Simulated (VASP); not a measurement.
# LuAgTe2 (CuAu-ordered zincblende type (invented)) (P-4m2) in VASP: single point with PBE

Aim: the single point of LuAgTe2 (CuAu-ordered zincblende type (invented)) with PBE.

Program: VASP 6.6.1. These are calculated values, not measurements. Logs are shortened: lines on timing, memory, paths and dates and some standing lists are left out, and cuts for length are marked.

## (1) The cell of the first run

It takes space group P-4m2 (No. 115, tetragonal). The conventional cell has a = 4.714 Å, b = 4.714 Å, c = 6.494 Å, α = 90.00°, β = 90.00°, γ = 90.00°. Within 3.7 Å of Ag (site symmetry -4m2) lie 4 Te at 2.82 Å. Within 3.8 Å of Lu (site symmetry -4m2) lie 4 Te at 2.90 Å. Within 3.7 Å of Te (site symmetry 2mm) lie 2 Ag at 2.82 Å and 2 Lu at 2.90 Å.

## (2) Single point, PBE (strain hydro of -0.005, then relaxed in part)

Contents of INCAR:

```
SYSTEM = LuAgTe2
ALGO = Normal
EDIFF = 1E-6
ENCUT = 520
GGA = PE
ISIF = 2
ISMEAR = 0
LASPH = .TRUE.
LCHARG = .FALSE.
LREAL = .FALSE.
LWAVE = .FALSE.
NBANDS = 32
NELM = 80
PREC = Accurate
SIGMA = 0.01
```

Contents of KPOINTS:

```
k-points
0
G
  6 6 4
  0 0 0
```

Contents of POSCAR:

```
LuAgTe2
1.0
    4.7138002512      0.0000000000      0.0000000000
    0.0000000000      4.7138002512      0.0000000000
    0.0000000000      0.0000000000      6.4940404637
Ag Lu Te
1 1 2
Direct
    0.0000000000      0.0000000000      0.0000000000
    0.5000000000      0.5000000000      0.5000000000
    0.0000000000      0.5000000000      0.2397713158
    0.5000000000      0.0000000000      0.7602286842
```

Potentials or basis: VASP PAW PBE potentials, release 64 (Ag, Lu, Te).

Launch:

```console
$ cat potpaw_PBE.64/Ag/POTCAR potpaw_PBE.64/Lu/POTCAR potpaw_PBE.64/Te/POTCAR > POTCAR
$ mpirun -np 1 vasp_std > vasp.out
```

OUTCAR:

```text
SYSTEM = LuAgTe2
   EDIFF = 1E-6
   ENCUT = 520
   GGA = PE
   ISIF = 2
   ISMEAR = 0
   LASPH = .TRUE.
   LREAL = .FALSE.
   NELM = 80
   PREC = Accurate

 ion  position               nearest neighbor table
   1  0.000  0.000  0.000-   3 2.82   4 2.82   3 2.82   4 2.82
   2  0.500  0.500  0.500-   3 2.90   4 2.90   4 2.90   3 2.90
   3  0.000  0.500  0.240-   1 2.82   1 2.82   2 2.90   2 2.90
   4  0.500  0.000  0.760-   1 2.82   1 2.82   2 2.90   2 2.90

  LATTYP: Found a simple tetragonal cell.
 ALAT       =     4.7138002512
 C/A-ratio  =     1.3776656026

  Lattice vectors:

 A1 = (   4.7138002512,   0.0000000000,   0.0000000000)
 A2 = (   0.0000000000,   4.7138002512,   0.0000000000)
 A3 = (   0.0000000000,   0.0000000000,   6.4940404637)

Analysis of symmetry for initial positions (statically):
=====================================================================
 Subroutine PRICEL returns:
 Original cell was already a primitive cell.

 Routine SETGRP: Setting up the symmetry group for a
 simple tetragonal supercell.

 Subroutine GETGRP returns: Found  8 space group operations
 (whereof  8 operations were pure point group operations)
 out of a pool of 16 trial point group operations.

The static configuration has the point symmetry D_2d.

Analysis of symmetry for dynamics (positions and initial velocities):
=====================================================================
 Subroutine PRICEL returns:
 Original cell was already a primitive cell.

 Routine SETGRP: Setting up the symmetry group for a
 simple tetragonal supercell.

 Subroutine GETGRP returns: Found  8 space group operations
 (whereof  8 operations were pure point group operations)
 out of a pool of 16 trial point group operations.

The dynamic configuration has the point symmetry D_2d.

 Subroutine INISYM returns: Found  8 space group operations
 (whereof  8 operations are pure point group operations),
 and found     1 'primitive' translations

----------------------------------------------------------------------------------------

                                     Primitive cell

  volume of cell :     144.2970

  direct lattice vectors                    reciprocal lattice vectors
     4.713800251  0.000000000  0.000000000     0.212143058  0.000000000  0.000000000
     0.000000000  4.713800251  0.000000000     0.000000000  0.212143058  0.000000000
     0.000000000  0.000000000  6.494040464     0.000000000  0.000000000  0.153987337

  length of vectors
     4.713800251  4.713800251  6.494040464     0.212143058  0.212143058  0.153987337

  position of ions in fractional coordinates (direct lattice)
     0.000000000  0.000000000  0.000000000
     0.500000000  0.500000000  0.500000000
     0.000000000  0.500000000  0.239771316
     0.500000000  0.000000000  0.760228684

  ion indices of the primitive-cell ions
   primitive index   ion index
                 1           1
                 2           2
                 3           3
                 4           4

----------------------------------------------------------------------------------------

 KPOINTS: k-points

Automatic generation of k-mesh.
 Grid dimensions read from file:
 generate k-points for:    6    6    4

 Generating k-lattice:

  Cartesian coordinates                     Fractional coordinates (reciprocal lattice)
     0.035357176  0.000000000  0.000000000     0.166666667  0.000000000  0.000000000
     0.000000000  0.035357176  0.000000000     0.000000000  0.166666667  0.000000000
     0.000000000  0.000000000  0.038496834     0.000000000  0.000000000  0.250000000

  Length of vectors
     0.035357176  0.035357176  0.038496834

  Shift w.r.t. Gamma in fractional coordinates (k-lattice)
     0.000000000  0.000000000  0.000000000

 Subroutine IBZKPT returns following result:
 ===========================================

 Found     30 irreducible k-points:

 Following reciprocal coordinates:
            Coordinates               Weight
  0.000000  0.000000  0.000000      1.000000
  0.166667  0.000000  0.000000      4.000000
  0.333333  0.000000  0.000000      4.000000
  0.500000  0.000000  0.000000      2.000000
  0.166667  0.166667  0.000000      4.000000
  0.333333  0.166667  0.000000      8.000000
[... 16 lines left out ...]
  0.333333  0.000000  0.500000      4.000000
  0.500000  0.000000  0.500000      2.000000
 [... further k-points ...]
   k-points           NKPTS =     30   k-points in BZ     NKDIM =     30   number of bands    NBANDS=     32
   number of dos      NEDOS =    301   number of ions     NIONS =      4
   total plane-waves  NPLWV =  62208
   dimension x,y,z NGX =    36 NGY =   36 NGZ =   48
   dimension x,y,z NGXF=    72 NGYF=   72 NGZF=   96
   ions per type =               1   1   2
   NGX,Y,Z   is equivalent  to a cutoff of  12.70, 12.70, 12.29 a.u.
   NGXF,Y,Z  is equivalent  to a cutoff of  25.39, 25.39, 24.58 a.u.
 SYSTEM =  LuAgTe2
   PREC   = accura    normal or accurate (medium, high low for compatibility)
   ISTART =      0    job   : 0-new  1-cont  2-samecut
   ICHARG =      2    charge: 1-file 2-atom 10-const
   ISPIN  =      1    spin polarized calculation?
   LNONCOLLINEAR =      F non collinear calculations
   LSORBIT =      F    spin-orbit coupling
   LASPH  =      T    aspherical Exc in radial PAW
   ENCUT  =  520.0 eV  38.22 Ry    6.18 a.u.   8.76  8.76 12.07*2*pi/ulx,y,z
   NELM   =     80;   NELMIN=  2; NELMDL= -5     # of ELM steps
   EDIFF  = 0.1E-05   stopping-criterion for ELM
   LREAL  =      F    real-space projection
   EDIFFG = 0.1E-04   stopping-criterion for IOM
   NSW    =      0    number of steps for IOM
   IBRION =     -1    ionic relax: 0-MD 1-quasi-New 2-CG
   NFREE  =      0    steps in history (QN), initial steepest desc. (CG)
   ISIF   =      2    stress and relaxation
   ISYM   =      2    0-nonsym 1-usesym 2-fastsym
   POTIM  = 0.5000    time-step for ionic-motion
   TEBEG  =    0.0;   TEEND  =   0.0 temperature during run
   PSTRESS=    0.0 pullay stress
   NELECT =      48.0000    total number of electrons
   NUPDOWN=      -1.0000    fix difference up-down
   EMIN   =  10.00;   EMAX   =-10.00  energy-range for DOS
   EFERMI =   0.00;   METHOD = LEGACY
   ISMEAR =     0;   SIGMA  =   0.01  broadening in eV -4-tet -1-fermi 0-gaus
   EFERMI_NEDOS =   21; number of points for ismear=-14 and -15
   IALGO  =     38    algorithm
   IMIX   =      4    mixing-type and parameters
     AMIX     =   0.40;   BMIX     =  1.00
     AMIX_MAG =   1.60;   BMIX_MAG =  1.00
  volume/ion in A,a.u.               =      36.07       243.44
  Fermi-wavevector in a.u.,A,eV,Ry     =   1.134321  2.143557 17.506413  1.286685
  Thomas-Fermi vector in A             =   2.271025
   LORBIT       =      0    0 simple, 1 ext, 2 COOP (PROOUT), +10 PAW based schemes
   GGA     = PE    functional components
   LHFCALC =     F    Hartree Fock is set to
   AEXX    =    0.0000 exact exchange contribution
   IVDW    =     0    specifies the selected vdW correction
   LEPSILON=     F    determine dielectric tensor
   LRPA    =     F    only Hartree local field effects (RPA)
 non-spin polarized calculation
 Gauss-broadening in eV      SIGMA  =   0.01
  energy-cutoff  :      520.00
  volume of cell :      144.30
 maximum number of plane-waves:      3912
 NGX is ok and might be reduce to    36
   NGX = 17   NGY = 17   NGZ = 25

 number of electron      47.9999993 magnetization

 Free energy of the ion-electron system (eV)
  ---------------------------------------------------
  ext. energy  EPLUGINS =         0.00000000
  ---------------------------------------------------
  free energy    TOTEN  =       -16.28446467 eV

  energy without entropy =      -16.28446467  energy(sigma->0) =      -16.28446467

 E-fermi :   2.7301     XC(G=0):  -8.5621

 val. band max:        2.6461402606   @ k =   0.0000   0.0000   0.5000
 cond. band min:       4.3648352673   @ k =   0.0000   0.0000   0.0000
 fundamental gap:      1.7186950067
 Fermi energy:         2.7301450518

 k-point     1 :       0.0000    0.0000    0.0000
  band No.  band energies     occupation
      1     -53.7389      2.00000
      2     -24.4394      2.00000
      3     -24.3889      2.00000
      4     -24.3889      2.00000
      5      -7.9984      2.00000
      6      -7.3280      2.00000
[... 24 lines left out ...]
     31       8.2738      0.00000
     32       8.7952      0.00000

 k-point     2 :       0.1667    0.0000    0.0000
  band No.  band energies     occupation
      1     -53.7389      2.00000
      2     -24.4389      2.00000
      3     -24.3924      2.00000
      4     -24.3887      2.00000
      5      -7.9213      2.00000
      6      -7.3339      2.00000
[... 24 lines left out ...]
     31       8.0707      0.00000
     32       8.4378      0.00000

 k-point     3 :       0.3333    0.0000    0.0000
  band No.  band energies     occupation
      1     -53.7389      2.00000
      2     -24.4378      2.00000
      3     -24.3996      2.00000
      4     -24.3884      2.00000
      5      -7.7290      2.00000
      6      -7.3800      2.00000
[... 24 lines left out ...]
     31       7.6439      0.00000
     32       8.8523      0.00000

 k-point     4 :       0.5000    0.0000    0.0000
  band No.  band energies     occupation
      1     -53.7388      2.00000
      2     -24.4371      2.00000
      3     -24.4032      2.00000
      4     -24.3883      2.00000
      5      -7.5402      2.00000
      6      -7.4937      2.00000
[... 24 lines left out ...]
     31       7.6396      0.00000
     32       8.3700      0.00000

 k-point     5 :       0.1667    0.1667    0.0000
  band No.  band energies     occupation
      1     -53.7389      2.00000
      2     -24.4384      2.00000
      3     -24.3923      2.00000
      4     -24.3922      2.00000
      5      -7.8481      2.00000
      6      -7.3335      2.00000
[... 584 lines left out ...]
     31       7.0440      0.00000
     32       7.6949      0.00000

 k-point    22 :       0.1667    0.0000    0.5000
  band No.  band energies     occupation
      1     -53.7389      2.00000
      2     -24.4390      2.00000
      3     -24.3924      2.00000
      4     -24.3887      2.00000
      5      -7.6562      2.00000
      6      -7.6182      2.00000
[... 24 lines left out ...]
     31       7.4344      0.00000
     32       8.1838      0.00000

 k-point    23 :       0.3333    0.0000    0.5000
  band No.  band energies     occupation
      1     -53.7389      2.00000
      2     -24.4378      2.00000
      3     -24.3996      2.00000
      4     -24.3884      2.00000
      5      -7.5698      2.00000
      6      -7.5355      2.00000
[... 24 lines left out ...]
     31       7.0682      0.00000
     32       8.8819      0.00000

 k-point    24 :       0.5000    0.0000    0.5000
  band No.  band energies     occupation
      1     -53.7388      2.00000
      2     -24.4372      2.00000
      3     -24.4032      2.00000
      4     -24.3882      2.00000
      5      -7.5280      2.00000
      6      -7.4900      2.00000
[... 24 lines left out ...]
     31       6.8736      0.00000
     32       9.1290      0.00000

 [... further k-points ...]
[... 5 lines left out ...]
  --------------------------------------------------------------------------------------
  -------------------------------------------------------------------------------------
  Total        0.5598098      0.5598098      0.5302082      0.0000000      0.0000000      0.0000000
  in kB        6.2157532      6.2157532      5.8870762      0.0000000      0.0000000      0.0000000
  external PRESSURE =       6.1061942 kB  Pullay stress =       0.0000000 kB

 VOLUME and BASIS-vectors are now :
 -----------------------------------------------------------------------------
  energy-cutoff  :      520.00
  volume of cell :      144.30
      direct lattice vectors                 reciprocal lattice vectors
     4.713800251  0.000000000  0.000000000     0.212143058  0.000000000  0.000000000
     0.000000000  4.713800251  0.000000000     0.000000000  0.212143058  0.000000000
     0.000000000  0.000000000  6.494040464     0.000000000  0.000000000  0.153987337

 POSITION                                       TOTAL-FORCE (eV/Angst)
 -----------------------------------------------------------------------------------
      0.00000      0.00000      0.00000         0.000000     -0.000000      0.000000
      2.35690      2.35690      3.24702        -0.000000      0.000000      0.000000
      0.00000      2.35690      1.55708        -0.000000     -0.000000     -0.024147
      2.35690      0.00000      4.93696        -0.000000     -0.000000      0.024147
 -----------------------------------------------------------------------------------
    total drift:                                0.000000      0.000000      0.000000

  FREE ENERGIE OF THE ION-ELECTRON SYSTEM (eV)
  ---------------------------------------------------
  free  energy   TOTEN  =       -16.2844646725 eV

  energy  without entropy=      -16.2844646725  energy(sigma->0) =      -16.28446467
```

Run time: 1.8 min. Hardware: 1 thread of Intel Xeon Platinum 8375C at 2.90GHz (Ice Lake), shared host; peak memory 0.34 GiB.

Results:

| Item | Value |
| --- | --- |
| Free energy | -16.2845 eV |
| Pressure | 0.6 GPa |
| Largest force | 0.024 eV/Å |
| Band gap on the k mesh | 1.72 eV, indirect (least direct gap 1.97 eV) |

Forces in eV/Å, atoms in the order of the input:
```
Ag   0.000  0.000  0.000
Lu   0.000  0.000  0.000
Te   0.000  0.000 -0.024
Te   0.000  0.000  0.024
```

Levels at points of the mesh, in eV from the valence-band top:
| k point | band 21 | band 22 | band 23 | band 24 | band 25 | band 26 | band 27 | band 28 |
| --- | --- | --- | --- | --- | --- | --- | --- | --- |
| (0.00, 0.00, 0.00) | -1.68 | -0.63 | -0.25 | -0.25 | 1.72 | 2.09 | 2.63 | 3.00 |
| (0.50, 0.00, 0.00) | -1.78 | -1.31 | -0.86 | -0.42 | 2.74 | 2.98 | 3.19 | 3.35 |
| (0.50, 0.50, 0.00) | -1.48 | -1.30 | -1.30 | -0.90 | 1.77 | 1.83 | 1.83 | 2.72 |
| (0.00, 0.00, 0.50) | -1.81 | -1.21 | 0.00 | 0.00 | 2.22 | 2.99 | 3.24 | 3.96 |
| (0.50, 0.00, 0.50) | -1.30 | -1.15 | -0.25 | -0.22 | 2.40 | 2.80 | 2.82 | 3.28 |
| (0.50, 0.50, 0.50) | -1.93 | -1.50 | -1.49 | -1.49 | 2.25 | 2.25 | 3.01 | 3.24 |

Caveat: the cell differs from its parent crystal (strain hydro of -0.005, then relaxed in part); spin-orbit coupling is left out, which moves the levels of the heavy elements. A k mesh can miss the band edges.
